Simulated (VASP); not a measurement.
# LaS (Pm-3m) in VASP: notebook, part 2 of 2

VASP 6.6.1.

## Step 3: Single point, r2SCAN (22.99 Å³/atom)

This run uses another cell than the first one, of 22.99 Å³/atom.

POSCAR reads:

```
LaS
1.0
    3.5823952713      0.0000000000      0.0000000000
    0.0000000000      3.5823952713      0.0000000000
    0.0000000000      0.0000000000      3.5823952713
La S
1 1
Direct
    0.0000000000      0.0000000000      0.0000000000
    0.5000000000      0.5000000000      0.5000000000
```

INCAR.step1 reads:

```
SYSTEM = LaS
ALGO = Normal
EDIFF = 1E-4
ENCUT = 520
GGA = PE
ISMEAR = 0
LASPH = .True.
LCHARG = .False.
LREAL = .False.
LWAVE = .True.
NBANDS = 16
NELM = 60
PREC = Accurate
SIGMA = 0.05
```

INCAR.step2 reads:

```
SYSTEM = LaS
ALGO = Normal
EDIFF = 1E-6
ENCUT = 520
ISIF = 2
ISMEAR = 0
ISTART = 1
LASPH = .True.
LCHARG = .False.
LMIXTAU = .True.
LREAL = .False.
LWAVE = .False.
METAGGA = R2SCAN
NBANDS = 16
NELM = 60
PREC = Accurate
SIGMA = 0.05
```

KPOINTS reads:

```
k-points
0
Gamma
  12 12 12
  0 0 0
```

Potentials or basis: VASP PAW PBE potentials, release 64 (La, S).

Launch:

```
cat potpaw_PBE.64/La/POTCAR potpaw_PBE.64/S/POTCAR > POTCAR
cp INCAR.step1 INCAR
mpirun -np 1 vasp_std > vasp.out
cp INCAR.step2 INCAR
mpirun -np 1 vasp_std > vasp.out
```

OUTCAR:

```text
SYSTEM = LaS
   EDIFF = 1E-6
   ENCUT = 520
   ISIF = 2
   ISMEAR = 0
   ISTART = 1
   LASPH = .True.
   LREAL = .False.
   METAGGA = R2SCAN
   NELM = 60
   PREC = Accurate

 ion  position               nearest neighbor table
   1  0.000  0.000  0.000-   2 3.10   2 3.10   2 3.10   2 3.10   2 3.10   2 3.10   2 3.10   2 3.10

   2  0.500  0.500  0.500-   1 3.10   1 3.10   1 3.10   1 3.10   1 3.10   1 3.10   1 3.10   1 3.10

  LATTYP: Found a simple cubic cell.
 ALAT       =     3.5823952713

  Lattice vectors:

 A1 = (   3.5823952713,   0.0000000000,   0.0000000000)
 A2 = (   0.0000000000,   3.5823952713,   0.0000000000)
 A3 = (   0.0000000000,   0.0000000000,   3.5823952713)

Analysis of symmetry for initial positions (statically):
=====================================================================
 Subroutine PRICEL returns:
 Original cell was already a primitive cell.

 Routine SETGRP: Setting up the symmetry group for a
 simple cubic supercell.

 Subroutine GETGRP returns: Found 48 space group operations
 (whereof 48 operations were pure point group operations)
 out of a pool of 48 trial point group operations.

The static configuration has the point symmetry O_h .

[... 162 lines left out ...]

 val. band max:       10.0351061622   @ k =   0.2500   0.2500   0.0833
 cond. band min:      10.0555798858   @ k =   0.5000   0.3333   0.0833
 fundamental gap:      0.0204737236
 Fermi energy:        10.0432432975

 k-point     1 :       0.0000    0.0000    0.0000
  band No.  band energies     occupation
      1     -24.5250      2.00000
      2      -7.3415      2.00000
      3      -7.3415      2.00000
      4      -7.3415      2.00000
      5      -4.7090      2.00000
      6       7.2247      2.00000
[... 433 lines left out ...]
      3      -8.1181      2.00000
      4      -7.1130      2.00000
      5      -3.8320      2.00000
      6       5.0852      2.00000
[... 8 lines left out ...]
     15      12.1218      0.00000
     16      12.3759      0.00000

 [... further k-points ...]

------------------------ aborting loop because EDIFF is reached ----------------------------------------

  FORCE on cell =-STRESS in cart. coord.  units (eV):
  Direction    XX          YY          ZZ          XY          YZ          ZX
  --------------------------------------------------------------------------------------
  -------------------------------------------------------------------------------------
  Total       -0.0766778     -0.0766778     -0.0766778      0.0000000     -0.0000000      0.0000000
  in kB       -2.6721435     -2.6721435     -2.6721435      0.0000000     -0.0000000      0.0000000
  external PRESSURE =      -2.6721435 kB  Pullay stress =       0.0000000 kB

 VOLUME and BASIS-vectors are now :
 -----------------------------------------------------------------------------
  energy-cutoff  :      520.00
  volume of cell :       45.97
      direct lattice vectors                 reciprocal lattice vectors
     3.582395271  0.000000000  0.000000000     0.279142843  0.000000000  0.000000000
     0.000000000  3.582395271  0.000000000     0.000000000  0.279142843  0.000000000
     0.000000000  0.000000000  3.582395271     0.000000000  0.000000000  0.279142843

 POSITION                                       TOTAL-FORCE (eV/Angst)
 -----------------------------------------------------------------------------------
      0.00000      0.00000      0.00000         0.000000      0.000000      0.000000
      1.79120      1.79120      1.79120         0.000000      0.000000      0.000000
 -----------------------------------------------------------------------------------
    total drift:                               -0.000000      0.000000     -0.000000

  FREE ENERGIE OF THE ION-ELECTRON SYSTEM (eV)
  ---------------------------------------------------
  free  energy   TOTEN  =       -41.9861553004 eV

  energy  without entropy=      -41.9834405701  energy(sigma->0) =      -41.98479794
```

OUTCAR.step1:

```text
SYSTEM = LaS
   EDIFF = 1E-4
   ENCUT = 520
   GGA = PE
   ISMEAR = 0
   LASPH = .True.
   LREAL = .False.
[... 678 lines left out ...]
      0.00000      0.00000      0.00000         0.000000      0.000000      0.000000
      1.79120      1.79120      1.79120         0.000000      0.000000      0.000000
 -----------------------------------------------------------------------------------
    total drift:                                0.000000      0.000000      0.000000

  FREE ENERGIE OF THE ION-ELECTRON SYSTEM (eV)
  ---------------------------------------------------
  free  energy   TOTEN  =       -12.7110284710 eV

  energy  without entropy=      -12.7078797625  energy(sigma->0) =      -12.70945412
```

Run time: 2 min. Hardware: 1 thread of Intel Xeon 6975P-C (Granite Rapids), shared host; peak memory 0.23 GiB.

Results:

| Property | Result |
| --- | --- |
| Free energy | -41.9862 eV |
| Pressure | -0.3 GPa |
| Band gap on the k mesh | zero (an odd number of electrons rules out a gap without spin polarisation) |

Levels at points of the mesh, in eV from the Fermi level:
| k point | band 4 | band 5 | band 6 | band 7 | band 8 | band 9 | band 10 | band 11 | band 12 | band 13 |
| --- | --- | --- | --- | --- | --- | --- | --- | --- | --- | --- |
| (0.00, 0.00, 0.00) | -17.38 | -14.75 | -2.82 | -2.82 | -2.82 | -1.71 | -1.71 | 1.84 | 1.84 | 1.84 |
| (0.50, 0.00, 0.00) | -17.24 | -13.29 | -6.25 | -3.62 | -3.62 | -0.56 | 1.08 | 1.64 | 1.82 | 1.82 |
| (0.50, 0.50, 0.00) | -17.12 | -14.15 | -4.41 | -4.41 | -2.78 | -0.59 | 1.31 | 1.73 | 1.73 | 1.74 |
| (0.50, 0.50, 0.50) | -18.16 | -13.52 | -6.26 | -6.26 | -6.26 | 1.85 | 1.85 | 1.85 | 2.17 | 2.21 |

Caveat: the PAW data sets were made with another functional, which shifts forces and pressure a little; spin-orbit coupling is left out, which moves the levels of the heavy elements.

## Step 4: Single point, r2SCAN (16.55 Å³/atom)

This run uses another cell than the first one, of 16.55 Å³/atom.

POSCAR reads:

```
LaS
1.0
    3.2108326346      0.0000000000      0.0000000000
    0.0000000000      3.2108326346      0.0000000000
    0.0000000000      0.0000000000      3.2108326346
La S
1 1
Direct
    0.0000000000      0.0000000000      0.0000000000
    0.5000000000      0.5000000000      0.5000000000
```

INCAR.step1 reads:

```
SYSTEM = LaS
  PREC = Accurate
  ENCUT = 520
  ISMEAR = 0
  SIGMA = 0.05
  LREAL = .False.
  LASPH = .True.
  NELM = 80
  NBANDS = 16
  GGA = PE
  ALGO = Normal
  EDIFF = 1E-4
  LWAVE = .True.
  LCHARG = .False.
```

INCAR.step2 reads:

```
SYSTEM = LaS
  PREC = Accurate
  ENCUT = 520
  EDIFF = 1E-7
  ISMEAR = 0
  SIGMA = 0.05
  LREAL = .False.
  LASPH = .True.
  NELM = 80
  ALGO = Normal
  ISIF = 2
  LWAVE = .False.
  LCHARG = .False.
  METAGGA = R2SCAN
  LMIXTAU = .True.
  NBANDS = 16
  ISTART = 1
```

KPOINTS reads:

```
regular mesh
0
Gamma
  14 14 14
  0 0 0
```

Potentials or basis: VASP PAW PBE potentials, release 64 (La, S).

Launch:

```
cat potpaw_PBE.64/La/POTCAR potpaw_PBE.64/S/POTCAR > POTCAR
cp INCAR.step1 INCAR
mpirun -np 1 vasp_std > vasp.out
cp INCAR.step2 INCAR
mpirun -np 1 vasp_std > vasp.out
```

OUTCAR:

```text
SYSTEM = LaS
   PREC = Accurate
   ENCUT = 520
   EDIFF = 1E-7
   ISMEAR = 0
   LREAL = .False.
   LASPH = .True.
   NELM = 80
   ISIF = 2
   METAGGA = R2SCAN
   ISTART = 1

 ion  position               nearest neighbor table
   1  0.000  0.000  0.000-   2 2.78   2 2.78   2 2.78   2 2.78   2 2.78   2 2.78   2 2.78   2 2.78

   2  0.500  0.500  0.500-   1 2.78   1 2.78   1 2.78   1 2.78   1 2.78   1 2.78   1 2.78   1 2.78

  LATTYP: Found a simple cubic cell.
 ALAT       =     3.2108326346

  Lattice vectors:

 A1 = (   3.2108326346,   0.0000000000,   0.0000000000)
 A2 = (   0.0000000000,   3.2108326346,   0.0000000000)
 A3 = (   0.0000000000,   0.0000000000,   3.2108326346)

Analysis of symmetry for initial positions (statically):
=====================================================================
 Subroutine PRICEL returns:
 Original cell was already a primitive cell.

 Routine SETGRP: Setting up the symmetry group for a
 simple cubic supercell.

 Subroutine GETGRP returns: Found 48 space group operations
 (whereof 48 operations were pure point group operations)
 out of a pool of 48 trial point group operations.

The static configuration has the point symmetry O_h .

[... 162 lines left out ...]

 val. band max:       14.5412154413   @ k =   0.5000   0.2143   0.0000
 cond. band min:      14.5473242682   @ k =   0.2143   0.1429   0.0714
 fundamental gap:      0.0061088269
 Fermi energy:        14.5465841514

 k-point     1 :       0.0000    0.0000    0.0000
  band No.  band energies     occupation
      1     -19.8311      2.00000
      2      -2.0643      2.00000
      3      -2.0643      2.00000
      4      -2.0643      2.00000
      5      -1.3311      2.00000
      6      11.5431      2.00000
[... 433 lines left out ...]
      3      -3.1111      2.00000
      4      -1.5313      2.00000
      5       1.1655      2.00000
      6       8.3033      2.00000
[... 8 lines left out ...]
     15      17.8117      0.00000
     16      18.1914      0.00000

 [... further k-points ...]

------------------------ aborting loop because EDIFF is reached ----------------------------------------

  FORCE on cell =-STRESS in cart. coord.  units (eV):
  Direction    XX          YY          ZZ          XY          YZ          ZX
  --------------------------------------------------------------------------------------
  -------------------------------------------------------------------------------------
  Total       10.8580856     10.8580856     10.8580856      0.0000000      0.0000000      0.0000000
  in kB      525.5461243    525.5461243    525.5461243      0.0000000      0.0000000      0.0000000
  external PRESSURE =     525.5461243 kB  Pullay stress =       0.0000000 kB

 VOLUME and BASIS-vectors are now :
 -----------------------------------------------------------------------------
  energy-cutoff  :      520.00
  volume of cell :       33.10
      direct lattice vectors                 reciprocal lattice vectors
     3.210832635  0.000000000  0.000000000     0.311445695  0.000000000  0.000000000
     0.000000000  3.210832635  0.000000000     0.000000000  0.311445695  0.000000000
     0.000000000  0.000000000  3.210832635     0.000000000  0.000000000  0.311445695

 POSITION                                       TOTAL-FORCE (eV/Angst)
 -----------------------------------------------------------------------------------
      0.00000      0.00000      0.00000         0.000000      0.000000      0.000000
      1.60542      1.60542      1.60542         0.000000      0.000000      0.000000
 -----------------------------------------------------------------------------------
    total drift:                               -0.000000     -0.000000     -0.000000

  FREE ENERGIE OF THE ION-ELECTRON SYSTEM (eV)
  ---------------------------------------------------
  free  energy   TOTEN  =       -40.3863953883 eV

  energy  without entropy=      -40.3848116905  energy(sigma->0) =      -40.38560354
```

OUTCAR.step1:

```text
SYSTEM = LaS
   PREC = Accurate
   ENCUT = 520
   ISMEAR = 0
   LREAL = .False.
   LASPH = .True.
[... 679 lines left out ...]
      0.00000      0.00000      0.00000         0.000000      0.000000      0.000000
      1.60542      1.60542      1.60542         0.000000      0.000000      0.000000
 -----------------------------------------------------------------------------------
    total drift:                               -0.000000      0.000000     -0.000000

  FREE ENERGIE OF THE ION-ELECTRON SYSTEM (eV)
  ---------------------------------------------------
  free  energy   TOTEN  =       -11.2248830882 eV

  energy  without entropy=      -11.2231252837  energy(sigma->0) =      -11.22400419
```

Run time: 73 s. Hardware: 1 thread of Intel Xeon 6975P-C (Granite Rapids), shared host; peak memory 0.21 GiB.

What came out:

| Item | Value |
| --- | --- |
| Free energy | -40.3864 eV |
| Pressure | 52.6 GPa |
| Band gap on the k mesh | zero (an odd number of electrons rules out a gap without spin polarisation) |

Caveat: the cell stands under pressure; the PAW data sets were made with another functional, which shifts forces and pressure a little; spin-orbit coupling is left out, which moves the levels of the heavy elements.

## Step 5: Single point, r2SCAN (23.91 Å³/atom)

This run uses another cell than the first one, of 23.91 Å³/atom.

POSCAR reads:

```
LaS
1.0
    3.6295374573      0.0000000000      0.0000000000
    0.0000000000      3.6295374573      0.0000000000
    0.0000000000      0.0000000000      3.6295374573
La S
1 1
Direct
    0.0000000000      0.0000000000      0.0000000000
    0.5000000000      0.5000000000      0.5000000000
```

INCAR.step1 reads:

```
PREC     = Accurate       # precision mode
ENCUT    = 520            # plane-wave cutoff, eV
ISMEAR   = 0              # smearing method
SIGMA    = 0.05           # smearing width, eV
LREAL    = False          # projectors in reciprocal space
LASPH    = True           # aspherical terms in the spheres
NELM     = 100            # most SCF steps
NBANDS   = 16             # bands
GGA      = PE             # functional
ALGO     = Normal         # electronic algorithm
EDIFF    = 1E-4           # SCF threshold, eV
LWAVE    = True           # write WAVECAR
LCHARG   = False          # write CHGCAR
```

INCAR.step2 reads:

```
PREC     = Accurate       # precision mode
ENCUT    = 520            # plane-wave cutoff, eV
EDIFF    = 1E-7           # SCF threshold, eV
ISMEAR   = 0              # smearing method
SIGMA    = 0.05           # smearing width, eV
LREAL    = False          # projectors in reciprocal space
LASPH    = True           # aspherical terms in the spheres
NELM     = 100            # most SCF steps
ALGO     = Normal         # electronic algorithm
ISIF     = 2              # what is computed and relaxed
LWAVE    = False          # write WAVECAR
LCHARG   = True           # write CHGCAR
METAGGA  = R2SCAN         # meta-GGA
LMIXTAU  = True         
LELF     = True           # ELF
LVHAR    = True         
NBANDS   = 16             # bands
ISTART   = 1
```

KPOINTS reads:

```
regular mesh
0
Gamma
  12 12 12
```

Potentials or basis: VASP PAW PBE potentials, release 64 (La, S).

Launch:

```
cat potpaw_PBE.64/La/POTCAR potpaw_PBE.64/S/POTCAR > POTCAR
cp INCAR.step1 INCAR
mpirun -np 1 vasp_std > vasp.out
cp INCAR.step2 INCAR
mpirun -np 1 vasp_std > vasp.out
```

OUTCAR:

```text
PREC = Accurate
   ENCUT = 520
   EDIFF = 1E-7
   ISMEAR = 0
   LREAL = False
   LASPH = True
   NELM = 100
   ISIF = 2
   METAGGA = R2SCAN
   ISTART = 1

 ion  position               nearest neighbor table
   1  0.000  0.000  0.000-   2 3.14   2 3.14   2 3.14   2 3.14   2 3.14   2 3.14   2 3.14   2 3.14

   2  0.500  0.500  0.500-   1 3.14   1 3.14   1 3.14   1 3.14   1 3.14   1 3.14   1 3.14   1 3.14

  LATTYP: Found a simple cubic cell.
 ALAT       =     3.6295374573

  Lattice vectors:

[... 644 lines left out ...]
------------------------ aborting loop because EDIFF is reached ----------------------------------------

  FORCE on cell =-STRESS in cart. coord.  units (eV):
  Direction    XX          YY          ZZ          XY          YZ          ZX
  --------------------------------------------------------------------------------------
  -------------------------------------------------------------------------------------
  Total       -0.9529578     -0.9529578     -0.9529578      0.0000000     -0.0000000      0.0000000
  in kB      -31.9323150    -31.9323150    -31.9323150      0.0000000     -0.0000000      0.0000000
  external PRESSURE =     -31.9323150 kB  Pullay stress =       0.0000000 kB

 VOLUME and BASIS-vectors are now :
 -----------------------------------------------------------------------------
  energy-cutoff  :      520.00
  volume of cell :       47.81
      direct lattice vectors                 reciprocal lattice vectors
     3.629537457  0.000000000  0.000000000     0.275517201  0.000000000  0.000000000
     0.000000000  3.629537457  0.000000000     0.000000000  0.275517201  0.000000000
     0.000000000  0.000000000  3.629537457     0.000000000  0.000000000  0.275517201

 POSITION                                       TOTAL-FORCE (eV/Angst)
 -----------------------------------------------------------------------------------
      0.00000      0.00000      0.00000         0.000000      0.000000      0.000000
      1.81477      1.81477      1.81477         0.000000      0.000000      0.000000
 -----------------------------------------------------------------------------------
    total drift:                                0.000000      0.000000     -0.000000

  FREE ENERGIE OF THE ION-ELECTRON SYSTEM (eV)
  ---------------------------------------------------
  free  energy   TOTEN  =       -41.9662164468 eV

  energy  without entropy=      -41.9630951033  energy(sigma->0) =      -41.96465578
```

OUTCAR.step1:

```text
PREC = Accurate
   ENCUT = 520
   ISMEAR = 0
   LREAL = False
   LASPH = True
[... 679 lines left out ...]
      0.00000      0.00000      0.00000         0.000000      0.000000      0.000000
      1.81477      1.81477      1.81477         0.000000      0.000000      0.000000
 -----------------------------------------------------------------------------------
    total drift:                               -0.000000      0.000000      0.000000

  FREE ENERGIE OF THE ION-ELECTRON SYSTEM (eV)
  ---------------------------------------------------
  free  energy   TOTEN  =       -12.6893717525 eV

  energy  without entropy=      -12.6858024464  energy(sigma->0) =      -12.68758710
```

OSZICAR.step1:

```text
N       E                     dE             d eps       ncg     rms          rms(c)
DAV:   1     0.133306312618E+03    0.13331E+03   -0.61150E+03  2752   0.142E+03
DAV:   2     0.280779228019E+01   -0.13050E+03   -0.11538E+03  3224   0.205E+02
DAV:   3    -0.119040983382E+02   -0.14712E+02   -0.14368E+02  3752   0.984E+01
DAV:   4    -0.127192765425E+02   -0.81518E+00   -0.76702E+00  4672   0.180E+01
DAV:   5    -0.127439705965E+02   -0.24694E-01   -0.24674E-01  3584   0.274E+00    0.461E+00
DAV:   6    -0.126774802745E+02    0.66490E-01   -0.30185E-01  4576   0.293E+00    0.314E+00
DAV:   7    -0.126850735952E+02   -0.75933E-02   -0.60469E-02  3608   0.177E+00    0.120E+00
DAV:   8    -0.126895588270E+02   -0.44852E-02   -0.13821E-02  4520   0.956E-01    0.200E-01
DAV:   9    -0.126893865211E+02    0.17231E-03   -0.19542E-03  3888   0.239E-01    0.639E-02
DAV:  10    -0.126893717525E+02    0.14769E-04   -0.25791E-04  3712   0.181E-01
   1 F= -.12689372E+02 E0= -.12687587E+02  d E =-.356931E-02
```

Wall time 1.8 min (1 thread of Intel Xeon 6975P-C (Granite Rapids), shared host); peak memory 0.23 GiB.

What came out:

* Free energy: -41.9662 eV
* Pressure: -3.2 GPa
* Band gap on the k mesh: zero (an odd number of electrons rules out a gap without spin polarisation)

Levels at points of the mesh, in eV from the Fermi level:
```
           k point  band 5  band 6  band 7  band 8  band 9  band 10  band 11  band 12
(0.00, 0.00, 0.00)  -14.61   -2.81   -2.81   -2.81   -1.60    -1.60     1.72     1.72
(0.50, 0.00, 0.00)  -13.31   -6.10   -3.53   -3.53   -0.53     1.06     1.54     1.71
(0.50, 0.50, 0.00)  -14.02   -4.36   -4.36   -2.73   -0.58     1.23     1.62     1.62
(0.50, 0.50, 0.50)  -13.45   -6.05   -6.05   -6.05    1.73     1.73     1.73     2.02
```

Caveat: the cell stands under tension; the PAW data sets were made with another functional, which shifts forces and pressure a little; spin-orbit coupling is left out, which moves the levels of the heavy elements.

## Step 6: Summary

```csv
cell,k mesh,gap on the mesh (eV),pressure (GPa)
"a = 3.534 Å, 2 atoms",12 × 12 × 12,none,3.4
"a = 3.582 Å, 2 atoms",12 × 12 × 12,none,-0.3
"a = 3.211 Å, 2 atoms",14 × 14 × 14,none,52.6
"a = 3.630 Å, 2 atoms",12 × 12 × 12,none,-3.2
```

Alike in all rows: task single point; level r2SCAN; potentials or basis VASP PAW PBE potentials, release 64 (La, S); no spin polarisation; cutoff (eV) 520; smearing gaussian 0.05 eV.

Caveats: the PAW data sets were made with another functional, which shifts forces and pressure a little; spin-orbit coupling is left out, which moves the levels of the heavy elements; the cell stands under pressure (at least some runs); the cell stands under tension (at least some runs).

Total energies depend on the potentials used, so only differences within one code and one set of settings carry meaning.
